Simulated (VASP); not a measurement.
OSZICAR of a VASP run on ZnTe (zinc blende):

OSZICAR:
```
       N       E                     dE             d eps       ncg     rms          rms(c)
DAV:   1     0.477227865538E+02    0.47723E+02   -0.88524E+03   520   0.152E+03
DAV:   2    -0.328900001203E+02   -0.80613E+02   -0.77009E+02   555   0.261E+02
DAV:   3    -0.373313794148E+02   -0.44414E+01   -0.44288E+01   665   0.636E+01
DAV:   4    -0.373841116478E+02   -0.52732E-01   -0.52727E-01   582   0.707E+00
DAV:   5    -0.373852670421E+02   -0.11554E-02   -0.11554E-02   635   0.849E-01    0.513E+00
DAV:   6    -0.348143727558E+02    0.25709E+01   -0.16677E+00   610   0.321E+01    0.473E+00
DAV:   7    -0.347554431173E+02    0.58930E-01   -0.37713E-01   525   0.113E+01    0.273E+00
DAV:   8    -0.348215648609E+02   -0.66122E-01   -0.19031E-01   530   0.399E+00    0.597E-01
DAV:   9    -0.348519392491E+02   -0.30374E-01   -0.10032E-01   525   0.298E+00    0.473E-01
DAV:  10    -0.348755802618E+02   -0.23641E-01   -0.91806E-03   520   0.136E+00    0.177E-01
DAV:  11    -0.348772186129E+02   -0.16384E-02   -0.17725E-03   550   0.597E-01    0.117E-01
DAV:  12    -0.348764586919E+02    0.75992E-03   -0.15122E-03   525   0.472E-01    0.445E-02
DAV:  13    -0.348777227876E+02   -0.12641E-02   -0.65664E-04   530   0.316E-01    0.890E-03
DAV:  14    -0.348777438442E+02   -0.21057E-04   -0.22988E-05   620   0.477E-02    0.814E-03
DAV:  15    -0.348777455449E+02   -0.17006E-05   -0.15787E-06   418   0.166E-02    0.574E-03
DAV:  16    -0.348777524473E+02   -0.69025E-05   -0.17123E-06   345   0.257E-02    0.273E-03
DAV:  17    -0.348777519502E+02    0.49712E-06   -0.63733E-07   370   0.101E-02
   1 F= -.34877752E+02 E0= -.34877752E+02  d E =-.348778E+02
       N       E                     dE             d eps       ncg     rms          rms(c)
DAV:   1    -0.348870625390E+02   -0.93101E-02   -0.12240E-01   625   0.709E+00    0.702E-01
DAV:   2    -0.348792580972E+02    0.78044E-02   -0.30620E-02   610   0.473E+00    0.250E-01
DAV:   3    -0.348784050181E+02    0.85308E-03   -0.64875E-04   525   0.297E-01    0.128E-01
DAV:   4    -0.348779727563E+02    0.43226E-03   -0.11209E-03   545   0.333E-01    0.541E-02
DAV:   5    -0.348780692327E+02   -0.96476E-04   -0.64196E-05   545   0.804E-02    0.572E-02
DAV:   6    -0.348780660914E+02    0.31413E-05   -0.49517E-06   623   0.204E-02    0.747E-02
DAV:   7    -0.348781306431E+02   -0.64552E-04   -0.17198E-04   530   0.130E-01    0.156E-02
DAV:   8    -0.348781288247E+02    0.18185E-05   -0.13775E-05   605   0.291E-02    0.277E-02
DAV:   9    -0.348781290737E+02   -0.24904E-06   -0.17471E-07   285   0.476E-03
   2 F= -.34878129E+02 E0= -.34878129E+02  d E =-.377123E-03
       N       E                     dE             d eps       ncg     rms          rms(c)
DAV:   1    -0.348783610884E+02   -0.23226E-03   -0.28909E-03   620   0.108E+00    0.107E-01
DAV:   2    -0.348781385837E+02    0.22250E-03   -0.68786E-04   610   0.686E-01    0.394E-02
DAV:   3    -0.348781254716E+02    0.13112E-04   -0.14814E-05   530   0.402E-02    0.200E-02
DAV:   4    -0.348781214746E+02    0.39970E-05   -0.25780E-05   540   0.475E-02    0.817E-03
DAV:   5    -0.348781239410E+02   -0.24664E-05   -0.15043E-06   540   0.119E-02    0.868E-03
DAV:   6    -0.348781234932E+02    0.44775E-06   -0.19245E-07   260   0.437E-03
   3 F= -.34878123E+02 E0= -.34878123E+02  d E =-.371543E-03
```

Which electronic solver shows in the log?

It is blocked Davidson (ALGO = Normal, or the opening steps of other solvers). The INCAR had ALGO = Normal.

Can the final energy be trusted as converged?

The run converged. It stopped with EDIFF = 1E-6, NELM = 100, NSW = 60 and EDIFFG = -0.01 after 3 ionic steps (r2SCAN+rVV10, plane waves, VASP's PBE PAW potentials (set 64)).

The compound is ZnTe in the zinc blende structure. This run relaxes it. Symmetry was kept, so distortions that lower it aren't found.
